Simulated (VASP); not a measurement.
OSZICAR of a VASP run on V (space group Im-3m):

**OSZICAR**
```
       N       E                     dE             d eps       ncg     rms          rms(c)
DAV:   1     0.435176747674E+02    0.43518E+02   -0.50622E+03   322   0.857E+02
DAV:   2    -0.976518885779E+01   -0.53283E+02   -0.52048E+02   328   0.253E+02
DAV:   3    -0.104085109480E+02   -0.64332E+00   -0.63921E+00   334   0.297E+01
DAV:   4    -0.104113521710E+02   -0.28412E-02   -0.28393E-02   322   0.189E+00
DAV:   5    -0.104113635719E+02   -0.11401E-04   -0.11401E-04   332   0.133E-01    0.183E+01
DAV:   6    -0.893248584984E+01    0.14789E+01   -0.58047E+00   322   0.339E+01    0.176E+00
DAV:   7    -0.891511958625E+01    0.17366E-01   -0.17372E-02   322   0.123E+00    0.859E-01
DAV:   8    -0.890951307095E+01    0.56065E-02   -0.62578E-03   320   0.134E+00    0.121E-01
DAV:   9    -0.890949674212E+01    0.16329E-04   -0.28931E-04   324   0.217E-01    0.326E-02
DAV:  10    -0.890951686545E+01   -0.20123E-04   -0.31623E-05   320   0.672E-02    0.677E-03
DAV:  11    -0.890951179277E+01    0.50727E-05   -0.15392E-06   272   0.168E-02    0.556E-04
DAV:  12    -0.890951030878E+01    0.14840E-05   -0.83118E-09   160   0.103E-03    0.169E-04
DAV:  13    -0.890950993397E+01    0.37481E-06   -0.87869E-10   160   0.428E-04
   1 F= -.89095099E+01 E0= -.88427360E+01  d E =-.133548E+00
```

Problem. Which electronic solver shows in the log?

Solution. It is blocked Davidson (ALGO = Normal, or the opening steps of other solvers). The INCAR had ALGO = Normal.

Problem. How was spin treated?

Solution. Without spin polarisation: there is no mag entry.

Problem. Can the final energy be trusted as converged?

Solution. Only in the self-consistency loop, which met its threshold. That doesn't show convergence in the cutoff (lowered here to 240 eV) or the k-mesh. The run used EDIFF = 1E-6, NELM = 100 (PBE GGA, plane waves, VASP's PBE PAW potentials (set 64)).

The structure comes from a computed database's V entry; how it stands against other phases isn't given here. The cell was not relaxed at this level. The k-mesh is coarse (spacing up to 0.49 per Å, 2π included), so the numbers may not be converged in it. The run is one of a series of settings (ENCUT = 240, ISMEAR = -1, SIGMA = 0.136, KPOINTS 6×6×6 Γ-centred mesh against the base run), some of them coarse on purpose. The run is not spin-polarised, so no magnetic state was tried.
